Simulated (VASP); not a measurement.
# Cu5C2 in VASP: a series of runs

One slab, Cu5C2, is run at these levels: LDA, PBE, PBE+D3(BJ); tasks: single point.

All numbers are computed with VASP 6.6.1; they aren't measurements. Logs are shortened: lines on timing, memory, paths and dates and some standing lists are left out, and cuts for length are marked.

## Step 1: Starting point

The cell holds a slab with vacuum, 7 atoms: a = 2.556 Å, b = 2.556 Å, c = 24.448 Å, α = 90.00°, β = 90.00°, γ = 120.00°.

The cell was built by a generator and needn't be a form met in nature.

## Step 2: Single point, LDA

INCAR

```
SYSTEM = Cu5C2
PREC = Accurate
ENCUT = 520
EDIFF = 1E-7
ISMEAR = -1
SIGMA = 0.05
LREAL = .FALSE.
LASPH = .TRUE.
NELM = 60
ALGO = Normal
ISIF = 2
LWAVE = .FALSE.
LCHARG = .FALSE.
NBANDS = 40
```

KPOINTS

```
regular mesh
0
G
  12 12 1
  0 0 0
```

POSCAR

```
Cu5C2
1.0
    2.5560000000      0.0000000000      0.0000000000
   -1.2780000000      2.2135609321      0.0000000000
    0.0000000000      0.0000000000     24.4480000000
Cu C
5 2
Direct
    0.0000000000      0.0000000000      0.2658704188
    0.3333333333      0.6666666667      0.3512352749
    0.6666666667      0.3333333333      0.4366001309
    0.0000000000      0.0000000000      0.5219649869
    0.3333333333      0.6666666667      0.6073298429
    0.3333333333      0.6666666667      0.7341295812
    0.6666666667      0.3333333333      0.7341295812
```

Potentials or basis: VASP PAW LDA potentials, release 64 (Cu, C).

The run is started by

```
$ cat potpaw_LDA.64/Cu/POTCAR potpaw_LDA.64/C/POTCAR > POTCAR
$ mpirun -np 1 vasp_std > vasp.out
```

OUTCAR:

```text
SYSTEM = Cu5C2
   PREC = Accurate
   ENCUT = 520
   EDIFF = 1E-7
   ISMEAR = -1
   LREAL = .FALSE.
   LASPH = .TRUE.
   NELM = 60
   ISIF = 2

 ion  position               nearest neighbor table
   1  0.000  0.000  0.266-   2 2.56   2 2.56   2 2.56
   2  0.333  0.667  0.351-   3 2.56   3 2.56   3 2.56   1 2.56   1 2.56   1 2.56
   3  0.667  0.333  0.437-   2 2.56   4 2.56   2 2.56   4 2.56   4 2.56   2 2.56
   4  0.000  0.000  0.522-   5 2.56   3 2.56   5 2.56   3 2.56   5 2.56   3 2.56
   5  0.333  0.667  0.607-   4 2.56   4 2.56   4 2.56
   6  0.333  0.667  0.734-   7 1.48   7 1.48   7 1.48
   7  0.667  0.333  0.734-   6 1.48   6 1.48   6 1.48

  LATTYP: Found a hexagonal cell.
 ALAT       =     2.5560000000
 C/A-ratio  =     9.5649452269

  Lattice vectors:

 A1 = (   2.5560000000,   0.0000000000,   0.0000000000)
 A2 = (  -1.2780000000,   2.2135609321,   0.0000000000)
 A3 = (   0.0000000000,   0.0000000000,  24.4480000000)

Analysis of symmetry for initial positions (statically):
=====================================================================
 Subroutine PRICEL returns:
 Original cell was already a primitive cell.

 Routine SETGRP: Setting up the symmetry group for a
 hexagonal supercell.

 Subroutine GETGRP returns: Found  6 space group operations
 (whereof  6 operations were pure point group operations)
 out of a pool of 24 trial point group operations.

The static configuration has the point symmetry C_3v.

Analysis of symmetry for dynamics (positions and initial velocities):
=====================================================================
 Subroutine PRICEL returns:
 Original cell was already a primitive cell.

 Routine SETGRP: Setting up the symmetry group for a
 hexagonal supercell.

 Subroutine GETGRP returns: Found  6 space group operations
 (whereof  6 operations were pure point group operations)
 out of a pool of 24 trial point group operations.

The dynamic configuration has the point symmetry C_3v.

 Subroutine INISYM returns: Found  6 space group operations
 (whereof  6 operations are pure point group operations),
 and found     1 'primitive' translations

----------------------------------------------------------------------------------------

                                     Primitive cell

  volume of cell :     138.3234
[... 94 lines left out ...]
   LREAL  =      F    real-space projection
   EDIFFG = 0.1E-05   stopping-criterion for IOM
   NSW    =      0    number of steps for IOM
   IBRION =     -1    ionic relax: 0-MD 1-quasi-New 2-CG
   NFREE  =      0    steps in history (QN), initial steepest desc. (CG)
   ISIF   =      2    stress and relaxation
   ISYM   =      2    0-nonsym 1-usesym 2-fastsym
   POTIM  = 0.5000    time-step for ionic-motion
   TEBEG  =    0.0;   TEEND  =   0.0 temperature during run
   PSTRESS=    0.0 pullay stress
   NELECT =      63.0000    total number of electrons
   NUPDOWN=      -1.0000    fix difference up-down
   EMIN   =  10.00;   EMAX   =-10.00  energy-range for DOS
   EFERMI =   0.00;   METHOD = LEGACY
   ISMEAR =    -1;   SIGMA  =   0.05  broadening in eV -4-tet -1-fermi 0-gaus
   EFERMI_NEDOS =   21; number of points for ismear=-14 and -15
   IALGO  =     38    algorithm
   IMIX   =      4    mixing-type and parameters
     AMIX     =   0.40;   BMIX     =  1.00
     AMIX_MAG =   1.60;   BMIX_MAG =  1.00
  volume/ion in A,a.u.               =      19.76       133.35
  Fermi-wavevector in a.u.,A,eV,Ry     =   1.259572  2.380247 21.585950  1.586523
  Thomas-Fermi vector in A             =   2.393125
   LORBIT       =      0    0 simple, 1 ext, 2 COOP (PROOUT), +10 PAW based schemes
   GGA     = CA    functional components
   LHFCALC =     F    Hartree Fock is set to
   AEXX    =    0.0000 exact exchange contribution
   IVDW    =     0    specifies the selected vdW correction
   LEPSILON=     F    determine dielectric tensor
   LRPA    =     F    only Hartree local field effects (RPA)
 non-spin polarized calculation
  energy-cutoff  :      520.00
  volume of cell :      138.32
 maximum number of plane-waves:      3748
 NGX is ok and might be reduce to    20
   NGX =  9   NGY =  9   NGZ = 91

 number of electron      63.0000004 magnetization

 Free energy of the ion-electron system (eV)
  ---------------------------------------------------
  ext. energy  EPLUGINS =         0.00000000
  ---------------------------------------------------
  free energy    TOTEN  =       -42.10478431 eV

  energy without entropy =      -42.08990461  energy(sigma->0) =      -42.09734446

 E-fermi :   1.5990     XC(G=0):  -7.6864

 val. band max:        1.5610449865   @ k =   0.1667   0.1667   0.0000
 cond. band min:       1.6398987460   @ k =   0.2500   0.0833   0.0000
 fundamental gap:      0.0788537595
 Fermi energy:         1.5990397845

 k-point     1 :       0.0000    0.0000    0.0000
  band No.  band energies     occupation
      1     -17.1273      2.00000
      2      -7.3958      2.00000
      3      -6.6048      2.00000
      4      -5.8824      2.00000
      5      -5.1001      2.00000
      6      -3.9535      2.00000
[... 806 lines left out ...]
     39       7.5767      0.00000
     40       8.2238      0.00000

------------------------ aborting loop because EDIFF is reached ----------------------------------------

  FORCE on cell =-STRESS in cart. coord.  units (eV):
  Direction    XX          YY          ZZ          XY          YZ          ZX
  --------------------------------------------------------------------------------------
  -------------------------------------------------------------------------------------
  Total      -10.6646837    -10.6646837     -4.4398701      0.0000000      0.0000000      0.0000000
  in kB     -123.5272845   -123.5272845    -51.4262882      0.0000000      0.0000000      0.0000000
  external PRESSURE =     -99.4936191 kB  Pullay stress =       0.0000000 kB

 VOLUME and BASIS-vectors are now :
 -----------------------------------------------------------------------------
  energy-cutoff  :      520.00
  volume of cell :      138.32
      direct lattice vectors                 reciprocal lattice vectors
     2.556000000  0.000000000  0.000000000     0.391236307  0.225880387  0.000000000
    -1.278000000  2.213560932  0.000000000     0.000000000  0.451760774  0.000000000
     0.000000000  0.000000000 24.448000000     0.000000000  0.000000000  0.040903141

 POSITION                                       TOTAL-FORCE (eV/Angst)
 -----------------------------------------------------------------------------------
      0.00000      0.00000      6.50000        -0.000000      0.000000      0.491641
     -0.00000      1.47571      8.58700         0.000000     -0.000000      0.012405
      1.27800      0.73785     10.67400        -0.000000      0.000000      0.006933
      0.00000      0.00000     12.76100         0.000000      0.000000      0.007969
     -0.00000      1.47571     14.84800        -0.000000      0.000000     -0.463906
     -0.00000      1.47571     17.94800        -0.000000     -0.000000     -0.058273
      1.27800      0.73785     17.94800         0.000000      0.000000      0.003230
 -----------------------------------------------------------------------------------
    total drift:                                0.000001     -0.000000      0.001065

  FREE ENERGIE OF THE ION-ELECTRON SYSTEM (eV)
  ---------------------------------------------------
  free  energy   TOTEN  =       -42.1047843116 eV

  energy  without entropy=      -42.0899046150  energy(sigma->0) =      -42.09734446
```

OSZICAR:

```text
N       E                     dE             d eps       ncg     rms          rms(c)
DAV:   1     0.583643099372E+03    0.58364E+03   -0.27613E+04  1520   0.216E+03
DAV:   2     0.370514046401E+02   -0.54659E+03   -0.51677E+03  1544   0.433E+02
DAV:   3    -0.435137172150E+02   -0.80565E+02   -0.72993E+02  2048   0.212E+02
[... 22 lines left out ...]
DAV:  26    -0.421047814700E+02   -0.63627E-05   -0.10057E-06  1912   0.206E-02    0.826E-04
DAV:  27    -0.421047831864E+02   -0.17164E-05   -0.19455E-07  1168   0.103E-02    0.363E-04
DAV:  28    -0.421047840443E+02   -0.85786E-06   -0.95967E-08  1096   0.459E-03    0.242E-04
DAV:  29    -0.421047842454E+02   -0.20114E-06   -0.41428E-08  1040   0.331E-03    0.121E-04
DAV:  30    -0.421047843116E+02   -0.66141E-07   -0.22515E-08  1016   0.267E-03
   1 F= -.42104784E+02 E0= -.42097344E+02  d E =-.148797E-01
```

Run time: 1.7 min. Hardware: 1 thread of Intel Xeon 6975P-C (Granite Rapids), shared host; peak memory 0.26 GiB.

What came out:

| Property | Result |
| --- | --- |
| Free energy | -42.1048 eV |
| Largest force | 0.492 eV/Å |
| Band gap on the k mesh | none (metal or under the smearing width) |

Forces on the atoms (eV/Å):
```
Cu   0.000  0.000  0.492
Cu   0.000  0.000  0.012
Cu   0.000  0.000  0.007
Cu   0.000  0.000  0.008
Cu   0.000  0.000 -0.464
C    0.000  0.000 -0.058
C    0.000  0.000  0.003
```

Levels at points of the mesh, in eV from the Fermi level:
```tsv
k point	band 28	band 29	band 30	band 31	band 32	band 33	band 34	band 35	band 36	band 37
(0.00, 0.00, 0.00)	-1.93	-1.93	-1.73	-1.73	-1.62	-1.62	-0.85	-0.07	4.07	4.59
(0.50, 0.00, 0.00)	-1.41	-1.38	-0.36	0.44	0.95	1.25	1.52	1.74	4.14	4.94
```

## Step 3: Single point, PBE

INCAR: that of step 2 with these lines changed.

```diff
@@ -13,2 +13,3 @@
 LCHARG = .FALSE.
+GGA = PE
 NBANDS = 40
```

KPOINTS is that of step 2.

POSCAR is that of step 2.

Potentials or basis: VASP PAW PBE potentials, release 64 (Cu, C).

The run is started by

```
$ cat potpaw_PBE.64/Cu/POTCAR potpaw_PBE.64/C/POTCAR > POTCAR
$ mpirun -np 1 vasp_std > vasp.out
```

Wall time 1.8 min (1 thread of Intel Xeon 6975P-C (Granite Rapids), shared host); peak memory 0.3 GiB.

It converged, with:

| Quantity | Value |
| --- | --- |
| Free energy | -35.9712 eV |
| Largest force | 0.124 eV/Å |
| Band gap on the k mesh | none (metal or under the smearing width) |

Forces in eV/Å, atoms in the order of the input:
```
Cu   0.000  0.000  0.000
Cu   0.000  0.000  0.007
Cu   0.000  0.000  0.008
Cu   0.000  0.000  0.013
Cu   0.000  0.000 -0.124
C    0.000  0.000  0.024
C    0.000  0.000  0.073
```

Levels at points of the mesh, in eV from the Fermi level:
```
           k point  band 29  band 30  band 31  band 32  band 33  band 34  band 35  band 36
(0.00, 0.00, 0.00)    -1.92    -1.71    -1.71    -1.60    -1.60    -0.86    -0.09     3.78
(0.50, 0.00, 0.00)    -1.36    -0.39     0.43     0.94     1.24     1.52     1.71     4.16
```

## Step 4: Single point, PBE+D3(BJ)

INCAR: that of step 3 with these lines changed.

```diff
@@ -14,2 +14,3 @@
 GGA = PE
+IVDW = 12
 NBANDS = 40
```

KPOINTS is that of step 3.

POSCAR is that of step 3.

The run is started by

```
$ cat potpaw_PBE.64/Cu/POTCAR potpaw_PBE.64/C/POTCAR > POTCAR
$ mpirun -np 1 vasp_std > vasp.out
```

It took 2 min on 1 thread of Intel Xeon 6975P-C (Granite Rapids), shared host; peak memory 0.31 GiB.

It converged, with:

```
Free energy                : -38.6547 eV
Largest force              : 0.189 eV/Å
Band gap on the k mesh     : none (metal or under the smearing width)
Dispersion energy per atom : -0.383 eV
```

Forces on the atoms (eV/Å):
```
Cu   0.000  0.000  0.160
Cu   0.000  0.000  0.100
Cu   0.000  0.000  0.013
Cu   0.000  0.000 -0.051
Cu   0.000  0.000 -0.189
C    0.000  0.000 -0.040
C    0.000  0.000  0.008
```

Levels at points of the mesh, in eV from the Fermi level:
```csv
k point,band 28,band 29,band 30,band 31,band 32,band 33,band 34,band 35,band 36,band 37
"(0.00, 0.00, 0.00)",-1.92,-1.92,-1.71,-1.71,-1.60,-1.60,-0.86,-0.09,3.78,4.31
"(0.50, 0.00, 0.00)",-1.40,-1.36,-0.39,0.43,0.94,1.24,1.52,1.71,4.16,4.96
```

## Step 5: Summary

| level | potentials or basis | gap on the mesh (eV) | largest force (eV/Å) |
| --- | --- | --- | --- |
| LDA | VASP PAW LDA potentials, release 64 (Cu, C) | none | 0.49 |
| PBE | VASP PAW PBE potentials, release 64 (Cu, C) | none | 0.12 |
| PBE+D3(BJ) | VASP PAW PBE potentials, release 64 (Cu, C) | none | 0.19 |

Alike in all rows: task single point; no spin polarisation; cell as given; k mesh 12 × 12 × 1; cutoff (eV) 520; smearing fermi-dirac 0.05 eV.

Absolute energies hang on the potentials; compare differences alone.
